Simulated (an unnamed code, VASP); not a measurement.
## Ga4As3P (random alloy of the zinc-blende GaP-GaAs line, x = 0.75): VASP beside the unnamed code

Wanted: the spread between two codes on one cell, functional and k mesh. The cell is taken from a series of runs on this material, whose earlier steps may have relaxed or scaled it; both programs get it as it stands.

Calculated with the unnamed code; plane waves, with VASP 6.6.1 beside it; single point at PBE.

## (1) The structure

The cell holds 64 atoms: 32 Ga, 8 P and 24 As. Its edges and angles: a = 11.375 Å, b = 11.376 Å, c = 11.374 Å, α = 90.0°, β = 90.0°, γ = 90.0°. It derives from GaP (zinc-blende GaP-GaAs), repeated 2×2×2. Zinc-blende GaP-GaAs: 64 atoms, 24 of 32 P sites given to As at random, cell and internal coordinates interpolated linearly between the end members (Vegard's rule); (so at first; earlier steps may have moved the atoms), displaced by a Gaussian of 0.02 A. Lattice constants are starting values near those of PBE.

## (2) VASP: single point, PBE

With cell and atoms fixed, the geometry can't cause a difference; cores, projectors, grids and the points listed under the comparison can.

Lines of VASP's logs that name or quote its potential files are left out.

INCAR reads:

```
SYSTEM = Ga4As3P
PREC = Accurate
ENCUT = 400
EDIFF = 1E-05
NELM = 100
ISMEAR = -1
SIGMA = 0.025
LREAL = Auto
ALGO = Fast
GGA = PE
NBANDS = 336
LORBIT = 11
LWAVE = .FALSE.
LCHARG = .FALSE.
NCORE = 8
ISIF = 2
```

POSCAR reads:

```
Ga4As3P
1.0
   11.3747500000     -0.0000800000     -0.0007500000
   -0.0000800000     11.3758500000     -0.0000900000
   -0.0007500000     -0.0000900000     11.3742800000
Ga P As
32 8 24
Direct
    0.0039100000      0.0030700000      0.0038300000
    0.0033500000      0.2465300000      0.2463800000
    0.2444600000      0.9995700000      0.2497000000
    0.2536100000      0.2473500000      0.0034600000
    0.0070800000      0.0002400000      0.5006400000
    0.0045600000      0.2468900000      0.7469300000
    0.2506700000      0.0071000000      0.7502000000
    0.2474000000      0.2468100000      0.5036400000
    0.0007900000      0.4996200000      0.0001900000
    0.0039900000      0.7537800000      0.2535500000
    0.2540700000      0.4965400000      0.2465700000
    0.2541200000      0.7478800000      0.9973600000
    0.0002800000      0.5002700000      0.4989600000
    0.9998900000      0.7513700000      0.7504400000
    0.2539200000      0.5031400000      0.7542000000
    0.2476900000      0.7543700000      0.4958800000
    0.4954900000      0.0032900000      0.9968700000
    0.4956500000      0.2534800000      0.2464000000
    0.7467300000      0.9973500000      0.2532100000
    0.7500100000      0.2503600000      0.9999500000
    0.5025500000      0.9963900000      0.4959200000
    0.4961800000      0.2470600000      0.7542100000
    0.7505300000      0.9990600000      0.7504800000
    0.7503700000      0.2499800000      0.4988600000
    0.4964600000      0.5032600000      0.0037600000
    0.5059600000      0.7509800000      0.2494100000
    0.7470900000      0.5037200000      0.2461800000
    0.7465800000      0.7474400000      0.0040400000
    0.4990800000      0.4997900000      0.5003600000
    0.4956900000      0.7470000000      0.7534300000
    0.7494300000      0.4997000000      0.7501600000
    0.7469400000      0.7539200000      0.4971700000
    0.1275600000      0.1250000000      0.1250300000
    0.3749400000      0.3751600000      0.1229900000
    0.1264400000      0.1242000000      0.6251900000
    0.3729500000      0.1261700000      0.8762900000
    0.1255000000      0.8774300000      0.3749100000
    0.3758800000      0.6243900000      0.8774000000
    0.6228900000      0.6254300000      0.1250400000
    0.6248200000      0.8743700000      0.3738500000
    0.1264500000      0.3731900000      0.3738500000
    0.3733000000      0.1243100000      0.3739900000
    0.1281100000      0.3732300000      0.8761500000
    0.3740500000      0.3741700000      0.6270900000
    0.1272300000      0.6255000000      0.1252300000
    0.3759900000      0.6263400000      0.3729300000
    0.3751500000      0.8754800000      0.1254100000
    0.1265700000      0.6263000000      0.6250100000
    0.1274700000      0.8771900000      0.8752700000
    0.3740900000      0.8763900000      0.6251600000
    0.6229300000      0.1251100000      0.1249700000
    0.6238700000      0.3759800000      0.3728100000
    0.8773000000      0.1230800000      0.3748000000
    0.8752400000      0.3750300000      0.1252500000
    0.6238800000      0.1241700000      0.6250100000
    0.6219400000      0.3761800000      0.8771700000
    0.8772400000      0.1250300000      0.8752200000
    0.8762100000      0.3742000000      0.6250100000
    0.8741900000      0.6271800000      0.3738900000
    0.8753000000      0.8753600000      0.1268500000
    0.6237700000      0.6263300000      0.6251300000
    0.6228200000      0.8742700000      0.8762100000
    0.8742000000      0.6253500000      0.8761900000
    0.8761900000      0.8762300000      0.6231200000
```

KPOINTS reads:

```
Automatic mesh
0
Gamma
1 1 1
0 0 0
```

Potentials, in the order of the species: Ga_d, P and As (PBE family, release 64).

On the command line:

```
> mpirun -np 8 vasp_gam
```

Numbers of over 12 decimals in the logs are rounded to 6 here.

What it wrote:

```text
[banner, memory and clock lines left out]
running    8 mpi-ranks, on    1 nodes
[...]
|                                                                             |
|           W    W    AA    RRRRR   N    N  II  N    N   GGGG   !!!           |
|           W    W   A  A   R    R  NN   N  II  NN   N  G    G  !!!           |
|           W    W  A    A  R    R  N N  N  II  N N  N  G       !!!           |
|           W WW W  AAAAAA  RRRRR   N  N N  II  N  N N  G  GGG   !            |
|           WW  WW  A    A  R   R   N   NN  II  N   NN  G    G                |
|           W    W  A    A  R    R  N    N  II  N    N   GGGG   !!!           |
|                                                                             |
|     For optimal performance we recommend to set                             |
|       NCORE = 2 up to number-of-cores-per-socket                            |
|     NCORE specifies how many cores store one orbital (NPAR=cpu/NCORE).      |
|     This setting can greatly improve the performance of VASP for DFT.       |
|     The default, NCORE=1 might be grossly inefficient on modern             |
|     multi-core architectures or massively parallel machines. Do your        |
|     Unfortunately you need to use the default for GW and RPA                |
|     calculations (for HF NCORE is supported but not extensively tested      |
|     yet).                                                                   |
|                                                                             |

 LDA part: xc-table for (Slater+PW92), standard interpolation
 POSCAR, INCAR and KPOINTS ok, starting setup
[...]
entering main loop
       N       E                     dE             d eps       ncg     rms          rms(c)
DAV:   1     0.888029883140E+04    0.88803E+04   -0.20592E+05   736   0.244E+03
DAV:   2     0.217158360632E+04   -0.67087E+04   -0.64822E+04   672   0.703E+02
DAV:   3     0.322775386030E+02   -0.21393E+04   -0.20262E+04   864   0.242E+02
DAV:   4    -0.254134965999E+03   -0.28641E+03   -0.27506E+03   840   0.852E+01
[...]
RMM:  15    -0.265349634329E+03   -0.34847E-04   -0.44802E-04   854   0.337E-02    0.619E-02
RMM:  16    -0.265349560661E+03    0.73669E-04   -0.26907E-04   714   0.228E-02    0.239E-02
RMM:  17    -0.265349562858E+03   -0.21974E-05   -0.90354E-05   651   0.130E-02
   1 F= -.26534956E+03 E0= -.26534948E+03  d E =-.173960E-03
```

From OUTCAR (step 2):

```text
  Total       -0.7816536     -0.8665671     -0.8316275      0.0031384      0.0096605      0.0482921
  in kB       -0.8508936     -0.9433290     -0.9052943      0.0034164      0.0105163      0.0525698
  external PRESSURE =      -0.8998390 kB  Pullay stress =       0.0000000 kB

 POSITION                                       TOTAL-FORCE (eV/Angst)
 -----------------------------------------------------------------------------------
      0.04447      0.03492      0.04356         0.004923      0.002794      0.006943
      0.03790      2.80447      2.80237         0.010288     -0.009770     -0.008290
      2.78040     11.37092      2.83988        -0.012948      0.006712      0.001472
      2.88473      2.81380      0.03914         0.013169     -0.011402      0.008608
      0.08016      0.00268      5.69441         0.017133      0.002505     -0.013168
      0.05129      2.80852      8.49577         0.011023     -0.011299     -0.009855
      2.85075      0.08068      8.53280        -0.003487      0.012386     -0.003702
      2.81372      2.80761      5.72833        -0.006832     -0.013988      0.009995
      0.00895      5.68360      0.00212         0.004782     -0.000181     -0.002761
      0.04513      8.57487      2.88388         0.012418      0.016973      0.003789
      2.88976      5.64852      2.80432         0.010977     -0.012493     -0.013776
      2.88974      8.50766     11.34399         0.010936     -0.017476     -0.015066
      0.00277      5.69095      5.67527         0.002469      0.001599      0.000184
     11.37288      8.54732      8.53490         0.005558     -0.004264     -0.000950
[...]
-----------------------------------------------------------------------------------
    total drift:                               -0.013554      0.011209      0.009388

  FREE ENERGIE OF THE ION-ELECTRON SYSTEM (eV)
  ---------------------------------------------------
  free  energy   TOTEN  =      -265.3495628583 eV

  energy  without entropy=     -265.3493888981  energy(sigma->0) =     -265.34947588

[... 2 further parts left out ...]
```

The run ends at a pressure of -0.09 GPa, with forces up to 0.026 eV/Å.

[end of part 1 of 2]

[Lines on the potential files, build, host, timing and source positions are cut from VASP's logs without a mark.]

[Logs are printed without paths, hosts, clocks, repeated set-up lines and the standing remarks that a program may print on its own settings, such as how far it seeks lower states.]

[Hosts, paths, dates, database ids (printed as entryN), source tags and the programs' standing remarks are cut or masked in the printed files.]
